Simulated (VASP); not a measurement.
These are PBE GGA, VASP's PBE PAW potentials (set 64) (plane waves; VASP) values and carry that method's errors.

The input files of a VASP run:

POSCAR:
```
P
5.240
  0.3158396947  -1.0000000000   0.0000000000
  0.3158396947   1.0000000000   0.0000000000
  0.0000000000   0.0000000000   0.8358778626
P
4
Direct
  0.1017000000   0.8983000000   0.9194000000
  0.3983000000   0.6017000000   0.4194000000
  0.6017000000   0.3983000000   0.5806000000
  0.8983000000   0.1017000000   0.0806000000
```

KPOINTS:
```
Automatic mesh
0
Gamma
7 7 5
0 0 0
```

INCAR:
```
ALGO = Normal
EDIFF = 1E-6
ENCUT = 300
GGA = PE
ISIF = 2
ISMEAR = -1
LASPH = .TRUE.
LCHARG = .FALSE.
LREAL = .FALSE.
LWAVE = .FALSE.
NELM = 100
PREC = Accurate
SIGMA = 0.02
SYSTEM = P
```

POTCAR, in this order: P (PBE.64 set). Program: vasp_std.

The run wrote:

**OUTCAR**
```
 ion  position               nearest neighbor table
   1  0.102  0.898  0.919-   3 2.22   3 2.22   4 2.25
   2  0.398  0.602  0.419-   4 2.22   4 2.22   3 2.25
   3  0.602  0.398  0.581-   1 2.22   1 2.22   2 2.25
   4  0.898  0.102  0.081-   2 2.22   2 2.22   1 2.25
  LATTYP: Found a base centered orthorhombic cell.
 ALAT       =     3.3100000000
 B/A-ratio  =     3.1661631420
 C/A-ratio  =     1.3232628399
 Subroutine PRICEL returns:
 Original cell was already a primitive cell.
 Subroutine GETGRP returns: Found  8 space group operations
The static configuration has the point symmetry C_2h.
 The point group associated with its full space group is D_2h.
The dynamic configuration has the point symmetry C_2h.
 Subroutine INISYM returns: Found  8 space group operations
 Subroutine IBZKPT returns following result:
 Found     48 irreducible k-points:

 Following reciprocal coordinates:
            Coordinates               Weight
  0.000000  0.000000  0.000000      1.000000
  0.142857  0.000000  0.000000      4.000000
  0.285714  0.000000  0.000000      4.000000
  0.428571  0.000000  0.000000      4.000000
...
```

**OSZICAR**
```
       N       E                     dE             d eps       ncg     rms          rms(c)
DAV:   1     0.435774831860E+02    0.43577E+02   -0.61400E+03  1344   0.775E+02
DAV:   2    -0.188643224110E+02   -0.62442E+02   -0.60809E+02  1782   0.147E+02
DAV:   3    -0.215618399606E+02   -0.26975E+01   -0.26852E+01  1842   0.335E+01
DAV:   4    -0.215936524148E+02   -0.31812E-01   -0.31792E-01  1666   0.426E+00
DAV:   5    -0.215943868816E+02   -0.73447E-03   -0.73416E-03  1908   0.543E-01    0.104E+01
DAV:   6    -0.214872273905E+02    0.10716E+00   -0.66441E-02  1590   0.157E+00    0.618E+00
DAV:   7    -0.214429927761E+02    0.44235E-01   -0.11478E-01  1782   0.212E+00    0.277E-01
DAV:   8    -0.214428492092E+02    0.14357E-03   -0.10203E-02  1578   0.693E-01    0.137E-01
DAV:   9    -0.214429227816E+02   -0.73572E-04   -0.40369E-04  1878   0.145E-01    0.692E-02
DAV:  10    -0.214429391318E+02   -0.16350E-04   -0.57867E-05  1590   0.477E-02    0.268E-02
DAV:  11    -0.214429472465E+02   -0.81147E-05   -0.11535E-05  1716   0.288E-02    0.104E-02
DAV:  12    -0.214429475879E+02   -0.34144E-06   -0.40937E-07  1044   0.468E-03
   1 F= -.21442948E+02 E0= -.21442543E+02  d E =-.809441E-03
```

File OUTCAR:
```
------------------------ aborting loop because EDIFF is reached ----------------------------------------
  FORCE on cell =-STRESS in cart. coord.  units (eV):
  Direction    XX          YY          ZZ          XY          YZ          ZX
  --------------------------------------------------------------------------------------
  Total        0.7781162      0.9728796      0.6945851      0.0000000     -0.0000000      0.0000000
  in kB       16.4104939     20.5180587     14.6488205      0.0000000     -0.0000000      0.0000000
  external PRESSURE =      17.1924577 kB  Pullay stress =       0.0000000 kB
  volume of cell :       75.97
      direct lattice vectors                 reciprocal lattice vectors
     1.655000000 -5.240000000  0.000000000     0.302114804 -0.095419847  0.000000000
     1.655000000  5.240000000  0.000000000     0.302114804  0.095419847  0.000000000
     0.000000000  0.000000000  4.380000000     0.000000000  0.000000000  0.228310502
 POSITION                                       TOTAL-FORCE (eV/Angst)
 -----------------------------------------------------------------------------------
      1.65500      4.17418      4.02697         0.000000     -0.054356      0.028563
      1.65500      1.06582      1.83697         0.000000      0.054356      0.028563
      1.65500     -1.06582      2.54303         0.000000     -0.054356     -0.028563
      1.65500     -4.17418      0.35303         0.000000      0.054356     -0.028563
 -----------------------------------------------------------------------------------
    total drift:                               -0.000000      0.000000      0.000000
  FREE ENERGIE OF THE ION-ELECTRON SYSTEM (eV)
  ---------------------------------------------------
  free  energy   TOTEN  =       -21.4429475879 eV

  energy  without entropy=      -21.4421381467  energy(sigma->0) =      -21.44254287
```
(Selected blocks of OUTCAR.)

OUTCAR:
```
 val. band max:        6.4813543556   @ k =   0.4286   0.4286   0.0000

 cond. band min:       6.7896660087   @ k =  -0.4286   0.4286   0.0000


 Fermi energy:         6.7737300957

 k-point     1 :       0.0000    0.0000    0.0000
  band No.  band energies     occupation
      1      -9.2280      2.00000
      2      -6.1923      2.00000
      3      -2.9375      2.00000
      4      -0.3595      2.00000
      5       1.6682      2.00000
      6       1.9466      2.00000
      7       2.6089      2.00000
      8       3.7645      2.00000
      9       4.0873      2.00000
     10       5.2428      2.00000
     11       7.3643      0.00000
     12       7.7769      0.00000
     13       8.5476      0.00000
     14       9.6583      0.00000

 k-point     2 :       0.1429    0.0000    0.0000
  band No.  band energies     occupation
      1      -8.9746      2.00000
      2      -5.9699      2.00000
      3      -3.1010      2.00000
      4      -0.1186      2.00000
      5       1.2082      2.00000
      6       1.6051      2.00000
      7       1.8777      2.00000
      8       3.4720      2.00000
      9       3.8721      2.00000
     10       5.4180      2.00000
     11       7.6229      0.00000
     12       8.6049      0.00000
     13       9.4508      0.00000
     14      10.0660      0.00000

 k-point     3 :       0.2857    0.0000    0.0000
  band No.  band energies     occupation
      1      -8.2260      2.00000
      2      -5.3008      2.00000
      3      -3.9546      2.00000
      4      -0.7058      2.00000
      5       0.5496      2.00000
      6       0.7876      2.00000
      7       2.4258      2.00000
      8       3.3869      2.00000
      9       4.0165      2.00000
     10       5.2548      2.00000
     11       7.0651      0.00000
     12       8.5350      0.00000
     13       8.6395      0.00000
     14       8.9890      0.00000

 k-point     4 :       0.4286    0.0000    0.0000
  band No.  band energies     occupation
...
```

The structure is black phosphorus, with typed cell and positions. Real black phosphorus is a semiconductor with a small gap, but PBE leaves no clear gap here: with the smearing of 0.02 eV, band 11 is partly filled at some k-points. The "val. band max" and "cond. band min" lines therefore don't give a band gap. The cell was not relaxed at this level. The pressure also holds some Pulay stress from the finite cutoff of 300 eV, which the zero in the "Pullay stress" field doesn't measure.
